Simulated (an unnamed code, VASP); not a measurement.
# Cross-check of Te2Mo between VASP and the unnamed code, part 3 of 3

Aim: how closely do two programs agree when they are given the same cell, functional and k mesh? The cell is taken from a series of runs on this material, whose earlier steps may have relaxed, scaled, displaced or heated it; both programs get it as it stands.

VASP 6.6.1 and the unnamed code.

So far: Starting point; the unnamed code: zone-centre phonons, PBEsol, pair 1; VASP: zone-centre phonons, PBEsol, pair 1; Differences.

### 5. The unnamed code: zone-centre phonons, PBEsol, pair 2

Level of this step: the unnamed code beside VASP: Kohn-Sham DFT, plane waves, PBEsol (unnamed code).

Second derivatives magnify differences that forces hide, and they need a tight electronic threshold.

The cell is taken from a series of runs on this material, whose earlier steps may have relaxed, scaled, displaced or heated it; both programs get it as it stands.

input.yaml

```yaml
crystal:
  lattice:
    - [3.4211565656, 0.0, 0.0]
    - [-1.7105782828, 2.9628084961, 0.0]
    - [0.0, 0.0, 31.0]
  atoms:
    - { symbol: Mo, position: [0.3333333333, 0.6666666667, 0.3225806452] }
    - { symbol: Te, position: [0.6666666667, 0.3333333333, 0.3816505027] }
    - { symbol: Te, position: [0.6666666667, 0.3333333333, 0.2635107877] }
  periodic: [true, true, false]
kpoints:
  mp_grid: { grid: [9, 9, 1] }
hamiltonian:
  xc: pbesol
  pseudopotentials: { kind: paw, paw: { folder: soft_1 }, xc_functional: pbe }
scf:
  occupations: { method: fixed }
output:
  eigenvalues: true
phonons:
  method: dfpt
```

Run with:

```
$ dft run input.yaml --threads 4 --pin off --max-ram 16384MiB --backend cpu --events-out ev --progress --plain --runs-dir out
```

Numbers of over 12 decimals in the logs are rounded to 6 here.

The program printed:

```text
[...]
Crystal: 3 atoms, lattice volume = 314.223 Å³
Basis set: ecut = 420 eV, 6127 PW (Γ), exchange–correlation on 48×48×432 points (8 copies of the dense FFT grid, shifted against one another)
Bands: 28, of which v1, the nominal top of the filled ones, is band 23 counted from 1 (22 counted from 0)
Symmetry: 12 space group operations
[...]
k-point 24: bands = [... 19 lower, -7.8592, -7.1985, -6.1673, -5.1937, -3.5657, -2.8147, -2.7521, -1.1553, ... 1 higher]
  ° read free of the cell's end (the report's vacuum.weakly_bound_levels)
[...]
ASR residual: 4.284e-4 → 0.000e0 eV/Å²; symmetrization residual: 4.897e-5 eV/Å²
[...]
ASR residual per site (eV/Å²): 4.28e-4 9.84e-5 1.06e-4
  Γ frequencies (cm⁻¹): 0.00 0.00 0.00 118.62 118.62 173.69 239.82 239.82 297.09
[...]
[key lines of the parts left out:]
SCF converged after 11 iterations
Free energy (F): -18701.454852 eV
Fermi energy:    -4.848741 eV
```

Wall time 49 s (4 threads of Arm Neoverse V1, shared host); peak memory 1.2 GiB.

### 6. VASP: zone-centre phonons, PBEsol, pair 2

The same cell, functional and mesh now go to VASP, with its own data sets.

INCAR

```
SYSTEM = Te2Mo
PREC = Accurate
ENCUT = 500
EDIFF = 1E-08
NELM = 120
ISMEAR = 0
SIGMA = 0.01
LREAL = .FALSE.
ALGO = Normal
GGA = PS
NBANDS = 19
LASPH = .TRUE.
LORBIT = 11
LWAVE = .FALSE.
LCHARG = .FALSE.
ISIF = 2
IBRION = 8
GGA_COMPAT = .FALSE.
EFERMI = MIDGAP
NELMDL = -8
KPAR = 2
```

POSCAR

```
Te2Mo
1.0
    3.4211565656      0.0000000000      0.0000000000
   -1.7105782828      2.9628084961      0.0000000000
    0.0000000000      0.0000000000     31.0000000000
Mo Te
1 2
Direct
    0.3333333333      0.6666666667      0.3225806452
    0.6666666666      0.3333333334      0.3816505027
    0.6666666666      0.3333333334      0.2635107877
```

KPOINTS

```
Automatic mesh
0
Gamma
9 9 1
0 0 0
```

Potentials, in the order of the species: Mo_sv and Te (PBE family, release 64).

Run with:

```
$ mpirun -np 2 vasp_std
```

The program printed:

```text
[banner, memory and clock lines left out]
running    2 mpi-ranks, on    1 nodes
[...]
[... a notice as in an earlier step ...]

 LDA part: xc-table for (Slater+PW92), standard interpolation
 POSCAR, INCAR and KPOINTS ok, starting setup
[...]
entering main loop
       N       E                     dE             d eps       ncg     rms          rms(c)
DAV:   1     0.129749938406E+03    0.12975E+03   -0.12074E+04   648   0.971E+02
DAV:   2    -0.914398672557E+01   -0.13889E+03   -0.13623E+03   640   0.194E+02
DAV:   3    -0.201132972899E+02   -0.10969E+02   -0.10886E+02   637   0.472E+01
DAV:   4    -0.203446407009E+02   -0.23134E+00   -0.23090E+00   665   0.711E+00
[...]
DAV:  29    -0.195829524921E+02   -0.78665E-07    0.20488E-09   357   0.156E-04    0.608E-05
DAV:  30    -0.195829525056E+02   -0.13524E-07    0.29955E-09   307   0.335E-05    0.446E-05
DAV:  31    -0.195829525128E+02   -0.71263E-08    0.30290E-09   284   0.246E-05
   1 F= -.19582953E+02 E0= -.19582953E+02  d E =0.000000E+00
[...]
RMM:  10    -0.358684635349E-01   -0.26475E-07    0.22333E-08  2955   0.662E-05    0.232E-05
RMM:  11    -0.358684534183E-01    0.10117E-07   -0.44218E-10  2932   0.350E-05    0.441E-06
RMM:  12    -0.358684522497E-01    0.11686E-08   -0.25059E-08  2997   0.227E-05    0.113E-06
 first order change of Fermi-energy   0.95671E-04
 force on displaced ion       2 direction 1 :  -6.990  -0.000   0.001
 Linear response progress:
  Degree of freedom:   4/  4
       N       E                     dE             d eps       ncg     rms          rms(c)
RMM:   1    -0.939347255387E-01   -0.93935E-01    0.23334E-02  1112   0.114E+00
RMM:   2    -0.893013296266E-01    0.46334E-02   -0.59585E-03   781   0.351E-01    0.202E-01
RMM:   3    -0.892063943786E-01    0.94935E-04   -0.92894E-04   720   0.176E-01    0.195E-01
RMM:   4    -0.891512037617E-01    0.55191E-04   -0.15018E-04   714   0.734E-02    0.130E-01
[...]
RMM:  19    -0.891958265898E-01   -0.18651E-07   -0.14746E-07   834   0.543E-05    0.165E-05
RMM:  20    -0.891958272574E-01   -0.66759E-09   -0.19488E-07   834   0.543E-05    0.197E-05
RMM:  21    -0.891958332027E-01   -0.59453E-08   -0.82906E-08   753   0.430E-05    0.110E-05
 first order change of Fermi-energy   0.11531E+00
 force on displaced ion       2 direction 3 :  -0.000   0.000 -12.824
 Linear response finished
```

Parts of OUTCAR (step 6):

```text
  Total        1.5823710      1.5823710      0.1037203      0.0000000      0.0000000     -0.0000000
  in kB        8.0682747      8.0682747      0.5288542      0.0000000      0.0000000     -0.0000000
  external PRESSURE =       5.5551346 kB  Pullay stress =       0.0000000 kB

 POSITION                                       TOTAL-FORCE (eV/Angst)
 -----------------------------------------------------------------------------------
     -0.00000      1.97521     10.00000         0.000000     -0.000000      0.000000
      1.71058      0.98760     11.83117        -0.000000      0.000000      0.030932
      1.71058      0.98760      8.16883        -0.000000     -0.000000     -0.030932
 -----------------------------------------------------------------------------------
    total drift:                                0.000001     -0.000000     -0.000003

[... 1 part as in an earlier step ...]

[... 1 further part left out ...]
```

### 7. Differences

What differs besides the data sets and the points named for the pairs above, as far as they apply: the data sets hold 46 valence electrons in the unnamed code (on its PAW soft_1 files) and 26 in VASP. Total energies have different zeros and are not compared.

Both answers:

```tsv
quantity	unnamed code	VASP	difference
optical mode 1 to 2 (cm⁻¹)	118.6	118.6	-0.01 %
optical mode 3 (cm⁻¹)	173.7	174.3	-0.35 %
optical mode 4 to 5 (cm⁻¹)	239.8	239.9	-0.02 %
optical mode 6 (cm⁻¹)	297.1	298.1	-0.33 %
```

Modes are paired by rising frequency, not by their patterns, so a pair may set unlike modes beside each other; they are those without the splitting of longitudinal modes. Where the cell holds vacuum, a pressure given here is an average over it and none of the material.

### 8. Outcome

```yaml
r_m_s_difference_of_the_optical_zone_centre_modes_each_program_s_sorted_by_frequency_zone_centre_phonons_pbesol_pair_1: 0.47 cm⁻¹
r_m_s_difference_of_the_optical_zone_centre_modes_each_program_s_sorted_by_frequency_zone_centre_phonons_pbesol_pair_2: 0.47 cm⁻¹
```

**Reading.** The r.m.s. difference of the optical zone-centre modes, each program's sorted by frequency is 0.47 cm⁻¹ (zone-centre phonons, PBEsol, pair 1). The data sets hold unlike numbers of valence electrons (46 in the unnamed code and 26 in VASP), so part of the differences may come from the potentials. Such differences can come from data sets, numerical settings and the points named under the comparisons, not from the functional's error against experiment.

[Lines on the potential files, build, host, timing and source positions are cut from VASP's logs without a mark.]

[Logs are printed without paths, hosts, clocks, repeated set-up lines and the standing remarks that a program may print on its own settings, such as how far it seeks lower states.]

[Hosts, paths, dates, database ids (printed as entryN), source tags and the programs' standing remarks are cut or masked in the printed files.]

[VASP runs that did not converge can be left out without a line of their own.]
